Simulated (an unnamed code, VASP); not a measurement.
AlOsF4 in VASP and in the unnamed code

INCAR

```
PREC = Accurate
ENCUT = 600
EDIFF = 1E-7
ISMEAR = -1
SIGMA = 0.1
LREAL = False
LASPH = True
NELM = 80
ALGO = Normal
ISIF = 3
LWAVE = False
LCHARG = False
GGA = PE
IBRION = 2
NSW = 60
EDIFFG = -0.01
```

File KPOINTS:

```
regular mesh
0
Gamma
  6 6 3
```

The input POSCAR:

```
AlOsF4
1.0
    3.2485080000      0.0000000000      0.0000000000
    0.0000000000      3.2485080000      0.0000000000
    0.0000000000      0.0000000000      5.5992510000
Os Al F
1 1 4
Direct
    0.5000000000      0.5000000000      0.5000000000
    0.0000000000      0.0000000000      0.0000000000
    0.5000000000      0.0000000000      0.0000000000
    0.0000000000      0.5000000000      0.0000000000
    0.0000000000      0.0000000000      0.2770000000
    0.0000000000      0.0000000000      0.7230000000
```

Input for the unnamed code:

```yaml
crystal:
  lattice:
    - [3.248508, 0.0, 0.0]
    - [0.0, 3.248508, 0.0]
    - [0.0, 0.0, 5.599251]
  atoms:
    - { symbol: Os, position: [0.5, 0.5, 0.5] }
    - { symbol: Al, position: [0.0, 0.0, 0.0] }
    - { symbol: F, position: [0.5, 0.0, 0.0] }
    - { symbol: F, position: [0.0, 0.5, 0.0] }
    - { symbol: F, position: [0.0, 0.0, 0.277] }
    - { symbol: F, position: [0.0, 0.0, 0.723] }
  symmetry: { tolerance: 0.0003 }
kpoints:
  mp_grid: { grid: [6, 6, 3], shift: [0, 0, 0] }
magnetization:
  spin_polarized: false
scf:
  occupations: { method: fermi_dirac }
hamiltonian:
  pseudopotentials: { kind: paw }
  xc: pbe
basis:
  ecutwfc: 420
output:
  forces: true
  stress: true
  eigenvalues: true
relax:
  max_steps: 40
  cell: {}
```

The cell was built by a generator and needn't be a form met in nature.

Alike in both runs: task relaxation of cell and atoms; functional PBE; k mesh 6 × 6 × 3; no spin polarisation.

|  | VASP | unnamed code |
| --- | --- | --- |
| version | VASP 6.6.1 | unnamed code |
| potentials or method | VASP PAW PBE potentials, release 64 (Os, Al, F) | PAW plane waves |
| plane-wave cutoff (eV) | 600 | 420 |
| occupations | fermi-dirac, width 0.1 eV | fermi-dirac |
| valence electrons in the cell | 39 | 47 |

```csv
,VASP,unnamed code,unnamed code less VASP
"gap on the k mesh at the Fermi level, each at its own relaxed structure (eV)",none,none,-
relaxed volume (Å³/atom),13.06,13.24,+0.188
relaxed cell length with the largest relative difference (Å),6.421,6.528,+0.1072
energy change over the relaxation (meV/atom),-605,-593,+12.4
```

A gap of «none» marks a metal or a gap that the smearing closes. The two sets of potentials don't hold the same shells in valence.

Caveats: the k mesh is coarse (spacing up to 0.37 Å⁻¹), so the values aren't converged; the volume moved by over 15 % (VASP); an odd number of electrons without spin polarisation forces a metal; a magnetic or distorted state may lie lower. The runs have no spin-orbit coupling, so splittings on Os are missing.

How long it took:

- unnamed code: 47 s of wall time on 1 thread of an AMD EPYC 7R13 (Zen 3), started by `dft run input.yaml --threads 1 --pin off --max-ram 2560MiB --backend cpu --events-out ev --progress --plain --runs-dir out`.

Each run was timed once on a host shared with other jobs, which can slow it. The unnamed code's time covers its whole relaxation, of 19 steps. The unnamed code was a development build. These times show the scale of the cost.
